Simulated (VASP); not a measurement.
SiO2 (space group P6_222): computed properties

The numbers are results of PBEsol GGA, VASP's PBE PAW potentials (set 64) (plane waves; VASP), not measurements.

- space group: P6_222 (180)
- cell: a = 5.0877 Å, b = 5.0877 Å, c = 5.5684 Å, α = 90.00°, β = 90.00°, γ = 120.00°
- volume per atom: 13.87 Å³/atom
- band gap (over mesh and band path): 5.52 eV
- smallest direct gap (over mesh and band path): 5.72 eV
- density: 2.40 g/cm³
- mean ε∞ (independent particles): 2.43

```xyz
9
Lattice="5.0877 0.0000 0.0000 -2.5439 4.4061 0.0000 0.0000 0.0000 5.5684" Properties=species:S:1:pos:R:3 pbc="T T T"
Si    -1.2719     2.2031     3.7123
Si     2.5439     0.0000     0.0000
Si     1.2719     2.2031     1.8561
O      2.5439     2.5710     2.7842
O     -0.9546     3.4885     4.6404
O      1.5892     0.9176     0.9281
O      0.0000     1.8351     2.7842
O      3.4985     0.9176     4.6404
O      0.9546     3.4885     0.9281
```

The structure comes from a computed database's SiO2 entry (P6_222); how it stands against other phases isn't given here. It was relaxed first. Symmetry was kept, so distortions that lower it aren't found.
